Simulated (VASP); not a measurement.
All values below come from PBEsol GGA, VASP's PBE PAW potentials (set 64) (plane waves; VASP).

VASP ran on this input.

**INCAR**
```
SYSTEM = CdSe
PREC = Accurate; ENCUT = 400; LREAL = F
LASPH = T
EDIFF = 1E-7; NELM = 100; ALGO = Normal
LMAXMIX = 4
ISMEAR = 0; SIGMA = 0.01
GGA = PS
ISIF = 2
LWAVE = F; LCHARG = F
DIPOL = 0.123 0.137 0.151
LCALCPOL = T
```

File POSCAR:
```
CdSe
1.0
  4.3010124472   0.0000000000   0.0000000000
 -2.1505062236   3.7247857049   0.0000000000
  0.0000000000   0.0000000000   7.0143260974
Cd Se
2 2
Direct
  0.6666670000   0.3333330000   0.4689370887
  0.3333330000   0.6666670000   0.9689370887
  0.6666670000   0.3333330000   0.9069229113
  0.3333330000   0.6666670000   0.4069229113
```

KPOINTS:
```
Automatic mesh
0
Gamma
7 7 4
0 0 0
```

POTCAR, in this order: Cd Se (PBE.64 set). Program: vasp_std.

Output of the run:

OSZICAR:
```
       N       E                     dE             d eps       ncg     rms          rms(c)
DAV:   1     0.211361953250E+03    0.21136E+03   -0.15098E+04  1064   0.120E+03
DAV:   2    -0.191224630983E+01   -0.21327E+03   -0.20853E+03  1218   0.321E+02
DAV:   3    -0.126282987770E+02   -0.10716E+02   -0.10691E+02  1230   0.734E+01
DAV:   4    -0.127115897990E+02   -0.83291E-01   -0.83271E-01  1170   0.630E+00
DAV:   5    -0.127123300459E+02   -0.74025E-03   -0.74020E-03  1254   0.538E-01    0.976E+00
DAV:   6    -0.119103366348E+02    0.80199E+00   -0.19100E+00  1336   0.154E+01    0.746E+00
DAV:   7    -0.118677767381E+02    0.42560E-01   -0.71603E-01  1182   0.490E+00    0.291E+00
DAV:   8    -0.118617274247E+02    0.60493E-02   -0.98958E-02  1122   0.369E+00    0.464E-01
DAV:   9    -0.118609414682E+02    0.78596E-03   -0.14309E-02  1164   0.161E+00    0.164E-01
DAV:  10    -0.118608911235E+02    0.50345E-04   -0.11599E-03  1194   0.425E-01    0.632E-02
DAV:  11    -0.118609814582E+02   -0.90335E-04   -0.30730E-04  1134   0.146E-01    0.271E-02
DAV:  12    -0.118609675528E+02    0.13905E-04   -0.12075E-04  1238   0.126E-01    0.107E-02
DAV:  13    -0.118609704650E+02   -0.29122E-05   -0.13342E-05  1146   0.264E-02    0.676E-03
DAV:  14    -0.118609702460E+02    0.21897E-06   -0.23509E-06  1270   0.122E-02    0.229E-03
DAV:  15    -0.118609705266E+02   -0.28055E-06   -0.46600E-07  1128   0.419E-03    0.268E-03
DAV:  16    -0.118609704446E+02    0.81945E-07   -0.17557E-07   950   0.222E-03
   1 F= -.11860970E+02 E0= -.11860970E+02  d E =-.746960E-46
```

**OUTCAR**
```
------------------------ aborting loop because EDIFF is reached ----------------------------------------
  FORCE on cell =-STRESS in cart. coord.  units (eV):
  Direction    XX          YY          ZZ          XY          YZ          ZX
  --------------------------------------------------------------------------------------
  Total        3.3803828      3.3803822     -2.0672141      0.0000000      0.0000000      0.0000000
  in kB       48.1968354     48.1968267    -29.4739327      0.0000000      0.0000000      0.0000000
  external PRESSURE =      22.3065765 kB  Pullay stress =       0.0000000 kB
  volume of cell :      112.37
      direct lattice vectors                 reciprocal lattice vectors
     4.301012447  0.000000000  0.000000000     0.232503396  0.134235910  0.000000000
    -2.150506224  3.724785705  0.000000000     0.000000000  0.268471821  0.000000000
     0.000000000  0.000000000  7.014326097     0.000000000  0.000000000  0.142565371
 POSITION                                       TOTAL-FORCE (eV/Angst)
 -----------------------------------------------------------------------------------
      2.15051      1.24159      3.28928        -0.000000      0.000000      0.739610
     -0.00000      2.48319      6.79644         0.000000      0.000000      0.739610
      2.15051      1.24159      6.36145         0.000000     -0.000000     -0.739610
     -0.00000      2.48319      2.85429        -0.000000      0.000000     -0.739610
 -----------------------------------------------------------------------------------
    total drift:                               -0.001092      0.000631     -0.000217
  FREE ENERGIE OF THE ION-ELECTRON SYSTEM (eV)
  ---------------------------------------------------
  free  energy   TOTEN  =       -11.8609704446 eV

  energy  without entropy=      -11.8609704446  energy(sigma->0) =      -11.86097044

            Ionic dipole moment: p[ion]=(    -8.43859   -18.37064    11.93533 ) |e| Angst

 Total electronic dipole moment: p[elc]=(    -0.00001    -0.00000    -6.39768 ) |e| Angst
```
(Selected blocks of OUTCAR.)

The structure comes from a computed database's CdSe entry (P6_3mc); how it stands against other phases isn't given here. It was relaxed first.
